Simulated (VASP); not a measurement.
All values below come from PBEsol GGA, VASP's PBE PAW potentials (set 64) (plane waves; VASP).

VASP ran on this input.

### POSCAR
```
AlB2
1
    1.5050000000    -2.6067360000     0.0000000000
    1.5050000000     2.6067360000     0.0000000000
    0.0000000000     0.0000000000     3.2600000000
Al B
1 2
Direct
  0.0000000000   0.0000000000   0.0000000000
  0.3333330000   0.6666670000   0.5000000000
  0.6666670000   0.3333330000   0.5000000000
```

### INCAR
```
SYSTEM=AlB2
PREC=Accurate; ENCUT=520; LREAL=F
LASPH=T
EDIFF=1E-6; NELM=100; ALGO=Normal
ISMEAR=1; SIGMA=0.1
GGA=PS
IBRION=2; NSW=60; ISIF=3
EDIFFG=-0.01
LWAVE=F; LCHARG=F
```

KPOINTS:
```
Automatic
0
G
13 13 10
0 0 0
```

POTCAR, in this order: Al B (PBE.64 set). Program: vasp_std.

Output of the run:

**OSZICAR**
```
       N       E                     dE             d eps       ncg     rms          rms(c)
DAV:   1     0.387759242762E+01    0.38776E+01   -0.38157E+03  2104   0.867E+02
DAV:   2    -0.195431598523E+02   -0.23421E+02   -0.22429E+02  2880   0.121E+02
DAV:   3    -0.198277229136E+02   -0.28456E+00   -0.27710E+00  2672   0.158E+01
DAV:   4    -0.198286015969E+02   -0.87868E-03   -0.87866E-03  3224   0.708E-01
DAV:   5    -0.198286019282E+02   -0.33126E-06   -0.33115E-06  2736   0.106E-02    0.544E+00
DAV:   6    -0.185654948566E+02    0.12631E+01   -0.27411E+00  2264   0.965E+00    0.254E+00
DAV:   7    -0.183796442281E+02    0.18585E+00   -0.91505E-01  2704   0.559E+00    0.862E-01
DAV:   8    -0.183762563971E+02    0.33878E-02   -0.17840E-02  2192   0.137E+00    0.192E-01
DAV:   9    -0.183757884985E+02    0.46790E-03   -0.31456E-03  2680   0.332E-01    0.562E-02
DAV:  10    -0.183757744129E+02    0.14086E-04   -0.96405E-05  2520   0.813E-02    0.237E-02
DAV:  11    -0.183757743952E+02    0.17781E-07   -0.35826E-06  2880   0.164E-02
   1 F= -.18375774E+02 E0= -.18375637E+02  d E =-.183758E+02
       N       E                     dE             d eps       ncg     rms          rms(c)
DAV:   1    -0.183771396676E+02   -0.13653E-02   -0.38154E-02  2952   0.210E+00    0.128E-01
DAV:   2    -0.183766762559E+02    0.46341E-03   -0.96975E-04  2512   0.228E-01    0.670E-02
DAV:   3    -0.183765597127E+02    0.11654E-03   -0.43274E-04  2664   0.128E-01    0.201E-02
DAV:   4    -0.183765551850E+02    0.45277E-05   -0.17484E-05  2424   0.369E-02    0.392E-03
DAV:   5    -0.183765552604E+02   -0.75373E-07   -0.46116E-07  1768   0.584E-03
   2 F= -.18376555E+02 E0= -.18376548E+02  d E =-.780865E-03
       N       E                     dE             d eps       ncg     rms          rms(c)
DAV:   1    -0.183771499595E+02   -0.59477E-03   -0.58094E-03  2936   0.817E-01    0.516E-02
DAV:   2    -0.183770787464E+02    0.71213E-04   -0.14358E-04  2512   0.877E-02    0.271E-02
DAV:   3    -0.183770588777E+02    0.19869E-04   -0.64910E-05  2584   0.498E-02    0.795E-03
DAV:   4    -0.183770573842E+02    0.14935E-05   -0.26840E-06  2216   0.145E-02    0.149E-03
DAV:   5    -0.183770572317E+02    0.15253E-06   -0.61996E-08  1216   0.229E-03
   3 F= -.18377057E+02 E0= -.18376996E+02  d E =-.128284E-02
       N       E                     dE             d eps       ncg     rms          rms(c)
DAV:   1    -0.183771061343E+02   -0.48750E-04   -0.69772E-04  2728   0.253E-01    0.185E-02
DAV:   2    -0.183770930836E+02    0.13051E-04   -0.30663E-05  2576   0.390E-02    0.963E-03
DAV:   3    -0.183770904489E+02    0.26347E-05   -0.10581E-05  2632   0.208E-02    0.254E-03
DAV:   4    -0.183770903009E+02    0.14802E-06   -0.35235E-07  1192   0.470E-03
   4 F= -.18377090E+02 E0= -.18377046E+02  d E =-.330692E-04
```

File OUTCAR:
```
------------------------ aborting loop because EDIFF is reached ----------------------------------------
  FORCE on cell =-STRESS in cart. coord.  units (eV):
  Direction    XX          YY          ZZ          XY          YZ          ZX
  --------------------------------------------------------------------------------------
  Total       -0.0019067     -0.0019067      0.0122713      0.0000000      0.0000000     -0.0000000
  in kB       -0.1199538     -0.1199537      0.7719925      0.0000000      0.0000000     -0.0000000
  external PRESSURE =       0.1773617 kB  Pullay stress =       0.0000000 kB
  volume of cell :       25.47
      direct lattice vectors                 reciprocal lattice vectors
     1.499989475 -2.598057520 -0.000000000     0.333335672 -0.192451474 -0.000000000
     1.499989475  2.598057520 -0.000000000     0.333335672  0.192451474  0.000000000
    -0.000000000 -0.000000000  3.267533874     0.000000000 -0.000000000  0.306041204
 POSITION                                       TOTAL-FORCE (eV/Angst)
 -----------------------------------------------------------------------------------
      1.49999     -2.59806     -0.00000         0.000000     -0.000000      0.000000
      1.49999      0.86602      1.63377        -0.000000      0.000000     -0.000000
      1.49999     -0.86602      1.63377         0.000000     -0.000000      0.000000
 -----------------------------------------------------------------------------------
    total drift:                                0.000000     -0.000000      0.000000
  FREE ENERGIE OF THE ION-ELECTRON SYSTEM (eV)
  ---------------------------------------------------
  free  energy   TOTEN  =       -18.3770903009 eV

  energy  without entropy=      -18.3769574946  energy(sigma->0) =      -18.37704603

 reached required accuracy - stopping structural energy minimisation
```
(Selected blocks of OUTCAR.)

### CONTCAR
```
AlB2
   1.00000000000000
     1.4999894746735332   -2.5980575202116758   -0.0000000000000000
     1.4999894746735332    2.5980575202116758   -0.0000000000000000
    -0.0000000000000000   -0.0000000000000000    3.2675338737932833
  Al              B
     1     2
Direct
     1.0000000000000000    0.0000000000000000    0.0000000000000000
     0.3333330000000032    0.6666669999999968    0.5000000000000000
     0.6666669999999968    0.3333330000000032    0.5000000000000000
```

The compound is AlB2 in the AlB2 type structure. This run relaxes it. Symmetry was kept, so distortions that lower it aren't found. The electron count is odd and the run is not spin-polarised, which forces a metal.
